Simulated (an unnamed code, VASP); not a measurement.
# NiTe2 (1T NiTe2 monolayer) in two plane-wave programs

One calculation is typed for both programs; each brings its own data sets. How far apart do they land? Of the first pair: The structure shown is the start of the unnamed-code relaxation below; VASP solves that cell, so the two are compared at the walk's first step.

Calculated with the unnamed code; plane waves, with VASP 6.6.1 beside it; PBE.

### 1. Set-up

The cell holds 3 atoms: 1 Ni and 2 Te. Its edges and angles: a = 3.801 Å, b = 3.801 Å, c = 16.020 Å, α = 90.0°, β = 90.0°, γ = 120.0°. As first built, before any earlier steps moved the atoms or strained the cell (in the runner's words): own sheet built from covalent radii; start for a relaxation. Vacuum lies along c.

### 2. The unnamed code: relaxation, PBE

The unnamed code runs on its PAW soft_1 files.

The two programs are compared at the cell with which this relaxation starts, whose forces are those of its first step.

Input file input.yaml:

```yaml
crystal:
  lattice:
    - [3.8010314702, 0.0, 0.0]
    - [-1.9005157351, 3.2917898138, 0.0]
    - [0.0, 0.0, 16.02]
  atoms:
    - { symbol: Ni, position: [0.0, 0.0, 0.5] }
    - { symbol: Te, position: [0.3333333333, 0.6666666667, 0.5843464407] }
    - { symbol: Te, position: [0.6666666667, 0.3333333333, 0.4156535593] }
kpoints:
  mp_grid: { grid: [7, 7, 1] }
scf:
  occupations: { method: fermi_dirac, width: 0.05 }
  max_iter: 100
  lower_state_search: "off"
hamiltonian:
  xc: pbe
  pseudopotentials: { kind: paw, paw: { folder: soft_1 } }
relax:
  adjacent_minimum: "off"
  f_tol: 0.01
  max_steps: 60
  cell: { fix: [c, alpha, beta] }
```

On the command line:

```console
$ dft run input.yaml --threads 4 --pin off --max-ram 10240MiB --backend cpu --events-out ev --progress --plain --runs-dir out
```

Numbers of over 12 decimals in the logs are rounded to 6 here.

The log of the run:

```text
Engine: dft, x86_64-unknown-linux-gnu
Pseudopotentials: kind: paw
Pseudopotential: Ni, paw, valence charge 18, recommended cutoff 420 eV (normal), soft_1/Ni.paw
Pseudopotential: Te, paw, valence charge 16, recommended cutoff 420 eV (normal), soft_1/Te.paw
Functional definition: PBE
  parameter kappa = 0.804
  parameter beta = 0.066725
  exchange = pbe_x(kappa = kappa, mu = beta*pi^2/3)
  correlation = pbe_c(beta = beta)
Crystal: 3 atoms, lattice volume = 200.445 Å³
Basis set: ecut = 420 eV, 3929 PW (Γ), exchange–correlation on 54×54×216 points (8 copies of the dense FFT grid, shifted against one another)
Bands: 30, of which v1, the nominal top of the filled ones, is band 25 counted from 1 (24 counted from 0)
Symmetry: 12 space group operations
Space group: P-3m1 (ITA 164), of the structure as read, at distance tolerance 5.9e-5 Å
k-points: 8 of 49
Non-local potential: Ni, projectors of the file, l = 0: 3, l = 1: 2, l = 2: 3, l = 3: 1
Non-local potential: Te, projectors of the file, l = 0: 2, l = 1: 2, l = 2: 2, l = 3: 1
PAW form: soft (Blöchl's): semilocal exchange-correlation on the pseudo side does not see the compensation charge
PAW one-centre angular grid: Ni, 590 points (default); XC on 64 Gauss nodes
PAW one-centre angular grid: Te, 590 points (default); XC on 64 Gauss nodes
Initial density: superposition of atomic densities (neutral atoms: chi_scale 0, normalization atom)
Initial wavefunctions: pseudopotential atomic-orbital guess
Functional: x = pbe(κ = 0.804, μ = 0.219515), c = pbe(β = 0.066725)
SCF iter   1: F=—  HF=-19802.289288 eV  |F-HF|=—  |Δ(HF+E_count)|=         —  Δρ=8.28e-2  dr2=1.60e1  ethr=3.10e-3  ⟨swp⟩=11.4  Hψ=1311  notcnv=0
preconditioner: auto → LDOS  [insulator: Δε(μ)=0.163 eV  Ē_g=8.687 eV  σ=0.050 eV  W_gap=0.57  n_scr=40 (ndim 8)  ℏωp=12.3 eV  f_vac=0.602  D(μ)=3.38/eV (n_scr^D=8)  ε∞_Penn≈3.0  β→1.0]
SCF iter   2: F=—  HF=-19801.489074 eV  |F-HF|=—  |Δ(HF+E_count)|=   8.00e-1  Δρ=1.10e-1  dr2=1.53e1  ethr=3.10e-3  ⟨swp⟩=4.1  Hψ=634  notcnv=0
preconditioner: auto → Resta (q_TF=auto, 2.165 Å⁻¹)  ε∞=3.7  [insulator: Δε(μ)=0.548 eV  Ē_g=7.553 eV  σ=0.050 eV  W_gap=0.99  n_scr=40 (ndim 8)  ℏωp=12.3 eV  f_vac=0.600  D(μ)=0.03/eV (n_scr^D=0)  ε∞_Penn≈3.7  vacuum switching on, ρ_ref=4.1e-3 e/Å³  β→0.5]
SCF iter   3: F=—  HF=-19800.330057 eV  |F-HF|=—  |Δ(HF+E_count)|=    1.16e0  Δρ=1.14e-2  dr2=3.53e-1  ethr=3.10e-3  ⟨swp⟩=2.8  Hψ=554  notcnv=0  defer=1
SCF iter   4: F=—  HF=-19800.375212 eV  |F-HF|=—  |Δ(HF+E_count)|=   4.52e-2  Δρ=2.83e-2  dr2=1.42e0  ethr=7.06e-4  ⟨swp⟩=3.2  Hψ=445  notcnv=0  defer=1  recentre
SCF iter   5: F=—  HF=-19800.287851 eV  |F-HF|=—  |Δ(HF+E_count)|=   8.74e-2  Δρ=3.29e-3  dr2=3.01e-2  ethr=7.06e-4  ⟨swp⟩=3.0  Hψ=356  notcnv=0  defer=1
SCF iter   6: F=—  HF=-19800.287187 eV  |F-HF|=—  |Δ(HF+E_count)|=   6.64e-4  Δρ=5.02e-4  dr2=6.14e-4  ethr=6.01e-5  ⟨swp⟩=3.1  Hψ=418  notcnv=0  defer=1
SCF iter   7: F=—  HF=-19800.287281 eV  |F-HF|=—  |Δ(HF+E_count)|=   9.43e-5  Δρ=3.09e-4  dr2=2.38e-4  ethr=1.23e-6  ⟨swp⟩=2.0  Hψ=347  notcnv=0  defer=1
SCF iter   8: F=—  HF=-19800.287288 eV  |F-HF|=—  |Δ(HF+E_count)|=   7.36e-6  Δρ=3.25e-4  dr2=2.07e-4  ethr=4.77e-7  ⟨swp⟩=1.2  Hψ=241  notcnv=0  defer=1
SCF iter   9: F=—  HF=-19800.287269 eV  |F-HF|=—  |Δ(HF+E_count)|=   1.92e-5  Δρ=7.75e-5  dr2=1.39e-5  ethr=4.13e-7  ⟨swp⟩=1.0  Hψ=239  notcnv=0  defer=1
SCF iter  10: F=—  HF=-19800.287288 eV  |F-HF|=—  |Δ(HF+E_count)|=   1.87e-5  Δρ=2.86e-6  dr2=1.30e-8  ethr=2.00e-10  ⟨swp⟩=5.4  Hψ=1147  notcnv=0
SCF iter  11: F=-19800.287288 eV  HF=-19800.287288 eV  |F-HF|=1.59e-9  |Δ(HF+E_count)|=   2.47e-8  Δρ=1.22e-6  dr2=2.86e-9  ethr=2.61e-11  ⟨swp⟩=2.8  Hψ=801  notcnv=0
SCF 1 converged in 11 iterations: F = -19800.287288 eV  dr2 = 2.86e-9
  greatest PAW one-centre occupation: 1.000 electrons in one spin orbital (limit 2), on the Ni atom at site 0 (counted from 0), in its partial waves of l = 1
relax step   1: F+E_penalty+E_count = -19800.28728796 eV  Δ(F+E_penalty+E_count) = +0.000e0 eV  max|allowed force component| = 2.572e-2 eV/Å  Δτ_max = 0.0000 Å  P = -0.030 GPa  Ω = 200.445 Å³  fix = [c, alpha, beta]  reactions: c -0.055 GPa  (11 SCF iters, dr2 threshold 1.00e-7 eV, accepted)
[...]
relax step   2: F+E_penalty+E_count = -19800.28722201 eV  Δ(F+E_penalty+E_count) = +6.595e-5 eV  max|allowed force component| = 3.244e-2 eV/Å  Δτ_max = 0.0080 Å  P = +0.043 GPa  Ω = 200.772 Å³  energy of the carried Pulay correction = -3.059e-5 eV  fix = [c, alpha, beta]  (6 SCF iters, dr2 threshold 4.13e-8 eV, rejected (line search))
[...]
relax step   3: F+E_penalty+E_count = -19800.28735944 eV  Δ(F+E_penalty+E_count) = -7.147e-5 eV  max|allowed force component| = 3.017e-4 eV/Å  Δτ_max = 0.0036 Å  P = +0.001 GPa  Ω = 200.610 Å³  energy of the carried Pulay correction = -1.539e-5 eV  fix = [c, alpha, beta]  reactions: c -0.000 GPa  (9 SCF iters, accepted)
[...]
relax step   4: F+E_penalty+E_count = -19800.28736742 eV  Δ(F+E_penalty+E_count) = -7.983e-6 eV  max|allowed force component| = 3.060e-4 eV/Å  Δτ_max = 0.0000 Å  P = +0.001 GPa  Ω = 200.610 Å³  fix = [c, alpha, beta]  reactions: c -0.000 GPa  stress off target by 1.95e-3 GPa on what of the cell is left free  SCF on the basis re-selected at this cell (its energy is not comparable with the rows above)  (7 SCF iters)
basis re-selected at this cell: Δ(F+E_penalty+E_count) = -7.983e-6 eV, ΔP = +0.000 GPa vs the last step (what re-selecting the basis moved, of the pressure what is left beyond the Pulay correction that the steps carried, after the strain that the cell walked since its last selection, with what the two solves' SCF thresholds leave and, on support functions, any second-order correction that the steps lacked; it is no m [...]
SCF converged after 7 iterations
Free energy (F): -19800.287367 eV
Harris-Foulkes:  -19800.287367 eV  (|F-HF|=4.37e-11)
Internal energy: -19800.277498 eV  (E = F + TS)
E sigma→0 (E₀):  -19800.282433 eV
Entropy (-TS):   -0.009870 eV (-3.290 meV/atom)
Fermi energy:    1.271537 eV
--- Per-component energies (eV) ---
  E_band       = -1370.856460
  E_kinetic    = 684.534928
  E_local      = -33373.548263  (includes V_loc(G=0)·N_el)
  E_nonlocal   = 12.576032
  E_hartree    = 16521.724021
  E_xc         = -357.464316
  E_vxc        = -348.990384  (∫ρ·V_xc dr)
  E_paw        = -10998.127293  (= ΣΔE_a)
  E_vpaw       = -1388.878049  (= ΣTr[D̂ρ^β])
  E_aug_tail   = 0.001109  (compensation charges beyond the density's cutoff)
  E_ewald      = 7710.026283
  E_smearing   = -0.009870  (= −TS)
  E_closure    = 0.000000  (closes the sum)
  Σ components = -19800.287367   (vs F -19800.287367, Δ=0.00e0)
--- Forces (eV/Å), atoms counted from 1 ---
  atom   1  Ni     0.00000000     0.00000000     0.00000000
  atom   2  Te     0.00000000     0.00000000    -0.00030596
  atom   3  Te    -0.00000000    -0.00000000     0.00030596
  max |Σ_I F_I| component: 6.94e-18 eV/Å
--- Stress (GPa, compression-positive) ---
        0.001950      -0.000000      -0.000000
       -0.000000       0.001950      -0.000000
       -0.000000      -0.000000      -0.000484
  P = ⅓ Tr σ = 0.0011 GPa (0.011 kbar)
--- Relaxed structure (3 steps of the walk, 2 accepted, 1 SCFs on fresh bases) ---
  F+E_penalty+E_count = -19800.28736742 eV   max|allowed force component| = 3.060e-4 eV/Å   (the final SCF, on the basis selected at the relaxed cell)
  cell:  # Å, volume = 200.6098 Å³
    - [3.802590, 0.0, 0]
    - [-1.901295, 3.293140, 0]
    - [0, 0, 16.02]
  atoms:
    - { symbol: Ni, position: [0, 0, 0.5] }
    - { symbol: Te, position: [0.333333, 0.666667, 0.584120] }
    - { symbol: Te, position: [0.666667, 0.333333, 0.415880] }
```

Elapsed: 5.5 s, on 4 threads of Intel Xeon Platinum 8259CL at 2.50GHz (Skylake/Cascade Lake), shared host; peak memory 0.56 GiB.

Reading the cycles: dr2 is the Hartree energy of the density residual (eV), the measure of convergence; HF is the Harris–Foulkes estimate of the energy, which meets the free energy F at convergence.

### 3. VASP: single point, PBE, start cell, pair 1

The same cell, functional, mesh and smearing now go to VASP, with its own data sets.

Lines of VASP's logs that name or quote its potential files are left out.

Input file INCAR:

```
SYSTEM = NiTe2
PREC = Accurate
ENCUT = 520
EDIFF = 1E-06
NELM = 120
ISMEAR = -1
SIGMA = 0.05
LREAL = .FALSE.
ALGO = Normal
GGA = PE
NBANDS = 17
LASPH = .TRUE.
LORBIT = 11
LWAVE = .FALSE.
LCHARG = .FALSE.
ISIF = 2
GGA_COMPAT = .FALSE.
```

Input file POSCAR:

```
NiTe2
1.0
    3.8010310000      0.0000000000      0.0000000000
   -1.9005160000      3.2917900000      0.0000000000
    0.0000000000      0.0000000000     16.0200000000
Ni Te
1 2
Direct
    0.0000000000      0.0000000000      0.5000000000
    0.3333334717      0.6666667679      0.5843464419
    0.6666667914      0.3333332321      0.4156535581
```

Input file KPOINTS:

```
Automatic mesh
0
Gamma
7 7 1
0 0 0
```

PAW data sets: Ni and Te (PBE family, release 64).

On the command line:

```console
$ mpirun -np 1 vasp_std
```

The log of the run:

```text
[banner, memory and clock lines left out]
running    1 mpi-ranks, on    1 nodes
 distrk:  each k-point on    1 cores,    1 groups
 distr:  one band on    1 cores,    1 groups

 POSCAR found type information on POSCAR NiTe
 POSCAR found :  2 types and       3 ions
 LDA part: xc-table for (Slater+PW92), standard interpolation
 POSCAR, INCAR and KPOINTS ok, starting setup
 FFT: planning ... GRIDC
 FFT: planning ... GRID_SOFT
 FFT: planning ... GRID
 WAVECAR not read
 entering main loop
       N       E                     dE             d eps       ncg     rms          rms(c)
DAV:   1     0.127573489658E+03    0.12757E+03   -0.77895E+03   272   0.994E+02
DAV:   2    -0.256260177101E+01   -0.13014E+03   -0.12632E+03   342   0.209E+02
DAV:   3    -0.131255051261E+02   -0.10563E+02   -0.10470E+02   323   0.645E+01
DAV:   4    -0.134757461459E+02   -0.35024E+00   -0.35015E+00   407   0.120E+01
DAV:   5    -0.134802163095E+02   -0.44702E-02   -0.44701E-02   431   0.132E+00    0.143E+01
DAV:   6    -0.189915077321E+02   -0.55113E+01   -0.52943E+01   283   0.135E+02    0.250E+01
DAV:   7    -0.129823523064E+02    0.60092E+01   -0.89212E+00   345   0.634E+01    0.843E+00
DAV:   8    -0.124822155958E+02    0.50014E+00   -0.61313E+00   381   0.517E+01    0.667E+00
DAV:   9    -0.122177620922E+02    0.26445E+00   -0.14809E+00   309   0.198E+01    0.176E+00
DAV:  10    -0.122219410803E+02   -0.41790E-02   -0.10444E-01   396   0.373E+00    0.158E+00
DAV:  11    -0.122168558126E+02    0.50853E-02   -0.13281E-02   352   0.187E+00    0.712E-01
DAV:  12    -0.122165946120E+02    0.26120E-03   -0.74380E-04   336   0.186E-01    0.464E-01
DAV:  13    -0.122157050677E+02    0.88954E-03   -0.15931E-03   332   0.719E-01    0.121E-01
DAV:  14    -0.122156377266E+02    0.67341E-04   -0.40101E-04   398   0.215E-01    0.229E-02
DAV:  15    -0.122156316173E+02    0.61093E-05   -0.83017E-05   281   0.527E-02    0.360E-02
DAV:  16    -0.122156531728E+02   -0.21556E-04   -0.66464E-06   284   0.209E-02    0.338E-02
DAV:  17    -0.122157252026E+02   -0.72030E-04   -0.13196E-05   310   0.366E-02    0.108E-02
DAV:  18    -0.122157459629E+02   -0.20760E-04   -0.39836E-06   295   0.214E-02    0.111E-02
DAV:  19    -0.122157595107E+02   -0.13548E-04   -0.89467E-07   229   0.120E-02    0.510E-03
DAV:  20    -0.122157765165E+02   -0.17006E-04   -0.69133E-07   221   0.673E-03    0.251E-03
DAV:  21    -0.122157799515E+02   -0.34350E-05   -0.10760E-07   271   0.427E-03    0.852E-04
DAV:  22    -0.122157824292E+02   -0.24778E-05   -0.95916E-08   220   0.248E-03    0.895E-04
DAV:  23    -0.122157825572E+02   -0.12792E-06   -0.31844E-08   263   0.298E-03
   1 F= -.12215783E+02 E0= -.12210499E+02  d E =-.105680E-01
```

[end of part 1 of 2]

[Lines on the potential files, build, host, timing and source positions are cut from VASP's logs without a mark.]

[Logs are printed without paths, hosts, clocks, repeated set-up lines and the standing remarks that a program may print on its own settings, such as how far it seeks lower states.]

[Hosts, paths, dates, database ids (printed as entryN), source tags and the programs' standing remarks are cut or masked in the printed files.]

[VASP runs that did not converge can be left out without a line of their own.]
